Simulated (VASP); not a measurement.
Level of theory: PBE GGA, VASP's PBE PAW potentials (set 64) (plane waves; VASP).

The input files of a VASP run:

**KPOINTS**
```
Automatic mesh
0
Gamma
10 10 10
0 0 0
```

**POSCAR**
```
Ba(ZnAs)2
1
   -2.0537850000     2.0537850000     6.8109750000
    2.0537850000    -2.0537850000     6.8109750000
    2.0537850000     2.0537850000    -6.8109750000
Ba Zn As
1 2 2
Direct
  0.0000000000   0.0000000000   0.0000000000
  0.7500000000   0.2500000000   0.5000000000
  0.2500000000   0.7500000000   0.5000000000
  0.6386100000   0.6386100000   0.0000000000
  0.3613900000   0.3613900000   0.0000000000
```

INCAR:
```
ALGO = Normal
EDIFF = 1E-6
ENCUT = 400
GGA = PE
ISIF = 2
ISMEAR = 1
LASPH = .True.
LCHARG = .False.
LMAXMIX = 4
LREAL = .False.
LWAVE = .False.
NELM = 100
PREC = Accurate
SIGMA = 0.1
SYSTEM = Ba(ZnAs)2
```

POTCAR, in this order: Ba_sv Zn As (PBE.64 set). Program: vasp_std.

Output

### OUTCAR
```
 ion  position               nearest neighbor table
   1  0.000  0.000  0.000-   4 3.46   4 3.46   4 3.46   5 3.46   4 3.46   5 3.46   5 3.46   5 3.46
  LATTYP: Found a body centered tetragonal cell.
 ALAT       =     4.1075700000
 C/A-ratio  =     3.3163038001
 Subroutine PRICEL returns:
 Original cell was already a primitive cell.
 Subroutine GETGRP returns: Found 16 space group operations
The static configuration has the point symmetry D_4h.
The dynamic configuration has the point symmetry D_4h.
 Subroutine INISYM returns: Found 16 space group operations
 Subroutine IBZKPT returns following result:
 Found    102 irreducible k-points:

 Following reciprocal coordinates:
            Coordinates               Weight
  0.000000  0.000000  0.000000      1.000000
  0.100000  0.000000 -0.000000      8.000000
  0.200000  0.000000 -0.000000      8.000000
  0.300000  0.000000  0.000000      8.000000
  0.400000  0.000000 -0.000000      8.000000
  0.500000 -0.000000  0.000000      4.000000
  0.100000  0.100000 -0.000000      8.000000
  0.200000  0.100000 -0.000000     16.000000
  0.300000  0.100000 -0.000000     16.000000
  0.400000  0.100000  0.000000     16.000000
  0.500000  0.100000  0.000000     16.000000
 -0.400000  0.100000  0.000000     16.000000
 -0.300000  0.100000  0.000000     16.000000
 -0.200000  0.100000  0.000000     16.000000
 -0.100000  0.100000  0.000000      4.000000
  0.200000  0.200000 -0.000000      8.000000
  0.300000  0.200000 -0.000000     16.000000
  0.400000  0.200000 -0.000000     16.000000
  0.500000  0.200000 -0.000000     16.000000
 -0.400000  0.200000 -0.000000     16.000000
 -0.300000  0.200000 -0.000000     16.000000
 -0.200000  0.200000  0.000000      4.000000
  0.300000  0.300000  0.000000      8.000000
  0.400000  0.300000 -0.000000     16.000000
...
```

OSZICAR:
```
       N       E                     dE             d eps       ncg     rms          rms(c)
DAV:   1     0.275034227708E+03    0.27503E+03   -0.17544E+04  5304   0.153E+03
DAV:   2     0.884329572790E+01   -0.26619E+03   -0.26101E+03  5590   0.334E+02
DAV:   3    -0.170955976196E+02   -0.25939E+02   -0.25494E+02  6290   0.113E+02
DAV:   4    -0.177853286007E+02   -0.68973E+00   -0.68793E+00  7278   0.158E+01
DAV:   5    -0.177964088320E+02   -0.11080E-01   -0.11068E-01  6832   0.196E+00    0.694E+00
DAV:   6    -0.166524578846E+02    0.11440E+01   -0.52016E+00  6678   0.442E+01    0.566E+00
DAV:   7    -0.166518993952E+02    0.55849E-03   -0.14869E+00  5628   0.898E+00    0.267E+00
DAV:   8    -0.166510089106E+02    0.89048E-03   -0.50920E-02  7188   0.225E+00    0.829E-01
DAV:   9    -0.166511567517E+02   -0.14784E-03   -0.11701E-02  6082   0.169E+00    0.109E-01
DAV:  10    -0.166513329932E+02   -0.17624E-03   -0.13345E-03  6166   0.375E-01    0.660E-02
DAV:  11    -0.166514733937E+02   -0.14040E-03   -0.31064E-04  6746   0.135E-01    0.234E-02
DAV:  12    -0.166514863117E+02   -0.12918E-04   -0.59414E-05  6252   0.853E-02    0.770E-03
DAV:  13    -0.166514873719E+02   -0.10601E-05   -0.64470E-06  5654   0.169E-02    0.259E-03
DAV:  14    -0.166514868306E+02    0.54122E-06   -0.16996E-06  4006   0.147E-02
   1 F= -.16651487E+02 E0= -.16651507E+02  d E =0.606598E-04
```

**OUTCAR**
```
------------------------ aborting loop because EDIFF is reached ----------------------------------------
  FORCE on cell =-STRESS in cart. coord.  units (eV):
  Direction    XX          YY          ZZ          XY          YZ          ZX
  --------------------------------------------------------------------------------------
  Total        1.6369662      1.6369662      1.3195698      0.0000000      0.0000000      0.0000000
  in kB       22.8229123     22.8229123     18.3977079      0.0000000      0.0000000      0.0000000
  external PRESSURE =      21.3478442 kB  Pullay stress =       0.0000000 kB
  volume of cell :      114.92
      direct lattice vectors                 reciprocal lattice vectors
    -2.053785000  2.053785000  6.810975000     0.000000000  0.243452942  0.073410929
     2.053785000 -2.053785000  6.810975000     0.243452942  0.000000000  0.073410929
     2.053785000  2.053785000 -6.810975000     0.243452942  0.243452942  0.000000000
  FREE ENERGIE OF THE ION-ELECTRON SYSTEM (eV)
  ---------------------------------------------------
  free  energy   TOTEN  =       -16.6514868306 eV

  energy  without entropy=      -16.6515474905  energy(sigma->0) =      -16.65150705
```
(Selected blocks of OUTCAR.)

The structure comes from a computed database's BaZn2As2 entry (I4/mmm); how it stands against other phases isn't given here. The cell was not relaxed at this level.
